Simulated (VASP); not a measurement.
# LuBrO (P1) in VASP: notebook, part 2 of 2

VASP 6.6.1. The steps go on from the part before.

### Step 4. Single point, PBE

The input, INCAR:

```
PREC = Accurate
ENCUT = 520
EDIFF = 1E-6
ISMEAR = -1
SIGMA = 0.1
LREAL = F
LASPH = T
NELM = 120
ALGO = Normal
ISIF = 2
LWAVE = F
LCHARG = F
GGA = PE
NBANDS = 47
GGA_COMPAT = F
```

The input, KPOINTS:

```
Automatic mesh
0
Gamma
  4 4 2
```

The input, POSCAR:

```
LuBrO
1.0
    3.7105970000     -0.0001220000      0.0315870000
   -0.0001220000      3.7610300000     -0.0289340000
    0.0700950000     -0.0642060000      8.1247690000
Lu Br O
2 2 2
Direct
    0.7346941040      0.7605820540      0.3631792976
    0.2833785781      0.1942131234      0.6565089153
    0.2155050092      0.2942304151      0.1861995222
    0.6235621007      0.7804575955      0.8478858050
    0.7889485348      0.2659293624      0.5208556554
    0.2578543737      0.7085525297      0.5274096301
```

Potentials or basis: VASP PAW PBE potentials, release 64 (Lu, Br, O).

Run with:

```console
> cat potpaw_PBE.64/Lu/POTCAR potpaw_PBE.64/Br/POTCAR potpaw_PBE.64/O/POTCAR > POTCAR
> mpirun -np 1 vasp_std > vasp.out
```

OUTCAR:

```text
PREC = Accurate
   ENCUT = 520
   EDIFF = 1E-6
   ISMEAR = -1
   LREAL = F
   LASPH = T
   NELM = 120
   ISIF = 2
   GGA = PE

 ion  position               nearest neighbor table
   1  0.735  0.761  0.363-   6 2.21   5 2.29   5 2.29   6 2.38   3 2.86   3 2.98   3 3.05   3 3.16
                             2 3.30   2 3.54   2 3.61
   2  0.283  0.194  0.657-   6 2.10   5 2.18   5 2.18   6 2.22   4 2.56   4 2.97   4 3.28   1 3.30
                             1 3.54   1 3.61
   3  0.216  0.294  0.186-   1 2.86   1 2.98   1 3.05   1 3.16
   4  0.624  0.780  0.848-   2 2.56   2 2.97   2 3.28
   5  0.789  0.266  0.521-   2 2.18   2 2.18   1 2.29   1 2.29
   6  0.258  0.709  0.527-   2 2.10   1 2.21   2 2.22   1 2.38

  LATTYP: Found a triclinic cell.
 ALAT       =     8.9902120825
 B/A-ratio  =     0.4127523811
 C/A-ratio  =     0.4183595739
 COS(alpha) =     0.0001307968
 COS(beta)  =     0.0141481178
 COS(gamma) =     0.4282420436

  Lattice vectors:

 A1 = (  -3.7806920000,   0.0643280000,  -8.1563560000)
 A2 = (  -3.7105970000,   0.0001220000,  -0.0315870000)
 A3 = (  -0.0001220000,   3.7610300000,  -0.0289340000)

Analysis of symmetry for initial positions (statically):
=====================================================================
 Subroutine PRICEL returns:
 Original cell was already a primitive cell.

 Routine SETGRP: Setting up the symmetry group for a
 triclinic supercell.

 Subroutine GETGRP returns: Found  1 space group operations
 (whereof  1 operations were pure point group operations)
 out of a pool of  2 trial point group operations.

The static configuration has the point symmetry C_1 .

Analysis of symmetry for dynamics (positions and initial velocities):
=====================================================================
 Subroutine PRICEL returns:
[... 129 lines left out ...]
   IALGO  =     38    algorithm
   IMIX   =      4    mixing-type and parameters
     AMIX     =   0.40;   BMIX     =  1.00
     AMIX_MAG =   1.60;   BMIX_MAG =  1.00
  volume/ion in A,a.u.               =      18.90       127.51
  Fermi-wavevector in a.u.,A,eV,Ry     =   1.432776  2.707554 27.930675  2.052847
  Thomas-Fermi vector in A             =   2.552366
   LORBIT       =      0    0 simple, 1 ext, 2 COOP (PROOUT), +10 PAW based schemes
   GGA     = PE    functional components
   LHFCALC =     F    Hartree Fock is set to
   AEXX    =    0.0000 exact exchange contribution
   IVDW    =     0    specifies the selected vdW correction
   LEPSILON=     F    determine dielectric tensor
   LRPA    =     F    only Hartree local field effects (RPA)
 non-spin polarized calculation
  energy-cutoff  :      520.00
  volume of cell :      113.37
 maximum number of plane-waves:      3073
   NGX = 13   NGY = 13   NGZ = 31

 number of electron      75.9999999 magnetization

 Free energy of the ion-electron system (eV)
  ---------------------------------------------------
  ext. energy  EPLUGINS =         0.00000000
  ---------------------------------------------------
  free energy    TOTEN  =       -37.89381599 eV

  energy without entropy =      -37.89381597  energy(sigma->0) =      -37.89381598

 E-fermi :   3.7160     XC(G=0): -10.3307

 val. band max:        1.8608027386   @ k =   0.5000   0.5000   0.5000
 cond. band min:       5.3814542075   @ k =   0.0000   0.0000   0.0000
 fundamental gap:      3.5206514689
 Fermi energy:         3.7160414342

 k-point     1 :       0.0000    0.0000    0.0000
  band No.  band energies     occupation
      1     -52.8089      2.00000
      2     -51.7409      2.00000
      3     -23.6984      2.00000
      4     -23.4658      2.00000
      5     -23.4406      2.00000
      6     -22.7503      2.00000
[... 989 lines left out ...]
     46       9.3046      0.00000
     47      10.0967      0.00000

------------------------ aborting loop because EDIFF is reached ----------------------------------------

  FORCE on cell =-STRESS in cart. coord.  units (eV):
  Direction    XX          YY          ZZ          XY          YZ          ZX
  --------------------------------------------------------------------------------------
  -------------------------------------------------------------------------------------
  Total        4.7892513      4.4584459      3.7632231     -1.6414879      1.0847000      0.1897794
  in kB       67.6822673     63.0072856     53.1823149    -23.1977018     15.3291091      2.6819853
  external PRESSURE =      61.2906226 kB  Pullay stress =       0.0000000 kB

 VOLUME and BASIS-vectors are now :
 -----------------------------------------------------------------------------
  energy-cutoff  :      520.00
  volume of cell :      113.37
      direct lattice vectors                 reciprocal lattice vectors
     3.710597000 -0.000122000  0.031587000     0.269518206 -0.000009146 -0.002325293
    -0.000122000  3.761030000 -0.028934000    -0.000009146  0.265900777  0.002101360
     0.070095000 -0.064206000  8.124769000    -0.001047850  0.000946964  0.123096946

 POSITION                                       TOTAL-FORCE (eV/Angst)
 -----------------------------------------------------------------------------------
      2.75152      2.83716      2.95195         0.559661     -0.324033      2.621156
      1.09750      0.68825      5.33731        -0.936874      1.809560     -1.014441
      0.81267      1.09463      1.51112         0.222518     -0.371861     -0.601628
      2.37312      2.88081      6.88599         1.301000     -0.920102      1.832217
      2.96395      0.96663      4.24906        -1.385153     -1.421300     -1.088438
      0.99368      2.63099      4.27273         0.238849      1.227735     -1.748866
 -----------------------------------------------------------------------------------
    total drift:                                0.000606      0.000050      0.001933

  FREE ENERGIE OF THE ION-ELECTRON SYSTEM (eV)
  ---------------------------------------------------
  free  energy   TOTEN  =       -37.8938159874 eV

  energy  without entropy=      -37.8938159723  energy(sigma->0) =      -37.89381598
```

OSZICAR:

```text
N       E                     dE             d eps       ncg     rms          rms(c)
DAV:   1     0.762786640073E+03    0.76279E+03   -0.30524E+04  2883   0.509E+03
DAV:   2     0.103967866805E+03   -0.65882E+03   -0.61929E+03  2333   0.911E+02
DAV:   3    -0.289799857622E+02   -0.13295E+03   -0.12905E+03  2119   0.215E+02
[... 10 lines left out ...]
DAV:  14    -0.378937845319E+02    0.86556E-04   -0.55063E-04  2864   0.435E-01    0.371E-02
DAV:  15    -0.378938193112E+02   -0.34779E-04   -0.21215E-04  2625   0.200E-01    0.259E-02
DAV:  16    -0.378938148994E+02    0.44119E-05   -0.12637E-04  3328   0.315E-01    0.102E-02
DAV:  17    -0.378938189631E+02   -0.40638E-05   -0.43509E-05  2105   0.328E-02    0.140E-02
DAV:  18    -0.378938165076E+02    0.24556E-05   -0.56211E-06  2144   0.407E-02    0.754E-03
DAV:  19    -0.378938159874E+02    0.52020E-06   -0.61891E-06  2274   0.231E-02
   1 F= -.37893816E+02 E0= -.37893816E+02  d E =-.150899E-07
```

stdout:

```text
POSCAR found type information on POSCAR LuBrO
 POSCAR found :  3 types and       6 ions
 scaLAPACK will be used
 LDA part: xc-table for (Slater+PW92), standard interpolation
 POSCAR, INCAR and KPOINTS ok, starting setup
 FFT: planning ... GRIDC
 FFT: planning ... GRID_SOFT
 FFT: planning ... GRID
 WAVECAR not read
 entering main loop
```

Run time: 2.6 min. Hardware: 1 thread of Intel Xeon 8481C, shared host; peak memory 0.27 GiB.

Results:

```yaml
Free_energy: -37.8938 eV
Pressure: 6.1 GPa
Largest_force: 2.700 eV/Å
Band_gap_on_the_k_mesh: 3.52 eV (least direct gap 3.60 eV)
```

Forces on the atoms (eV/Å):
```
Lu   0.560 -0.324  2.621
Lu  -0.937  1.810 -1.014
Br   0.223 -0.372 -0.602
Br   1.301 -0.920  1.832
O   -1.385 -1.421 -1.088
O    0.239  1.228 -1.749
```

Stress tensor (GPa, compression positive):
```
 6.77 -2.32  0.27
-2.32  6.30  1.53
 0.27  1.53  5.32
```

Levels at points of the mesh, in eV from the valence-band top:
```
           k point  band 35  band 36  band 37  band 38  band 39  band 40  band 41  band 42
(0.00, 0.00, 0.00)    -0.97    -0.32    -0.14    -0.08     3.52     4.00     4.19     5.44
(0.50, 0.00, 0.00)    -1.37    -1.09    -0.88    -0.63     4.55     4.81     5.30     5.78
(0.00, 0.50, 0.00)    -1.29    -1.18    -1.03    -0.70     4.64     4.78     5.17     5.68
(0.50, 0.50, 0.00)    -1.03    -0.99    -0.37     0.00     4.13     4.30     5.82     6.18
(0.00, 0.00, 0.50)    -1.17    -0.92    -0.24    -0.13     3.83     4.21     4.46     5.42
(0.50, 0.00, 0.50)    -1.27    -1.08    -0.94    -0.53     4.58     4.75     5.37     5.79
(0.00, 0.50, 0.50)    -1.26    -1.05    -0.86    -0.65     4.58     4.75     5.28     5.74
(0.50, 0.50, 0.50)    -1.11    -0.96    -0.36     0.00     3.99     4.44     5.56     6.02
```

Caveat: the k points lie up to 0.42 Å⁻¹ apart; spin-orbit coupling is left out, which moves the levels of the heavy elements; forces of over 1 eV/Å act on the atoms, so gaps and moduli don't describe the material at rest.

### Step 5. The runs side by side

```csv
cell,gap on the mesh (eV),pressure (GPa),largest force (eV/Å)
"as given, atomic positions A",3.87,10.2,3.74
"as given, atomic positions B",3.98,11.6,4.59
"as given, atomic positions C",3.52,6.1,2.70
```

Alike in all rows: task single point; level PBE; potentials or basis VASP PAW PBE potentials, release 64 (Lu, Br, O); no spin polarisation; k mesh 4 × 4 × 2; cutoff (eV) 520; smearing fermi-dirac 0.1 eV.

Caveats: all runs use coarse meshes; spin-orbit coupling is left out, which moves the levels of the heavy elements; forces of over 1 eV/Å act on the atoms, so gaps and moduli don't describe the material at rest.

Total energies depend on the potentials used, so only differences within one code and one set of settings carry meaning.
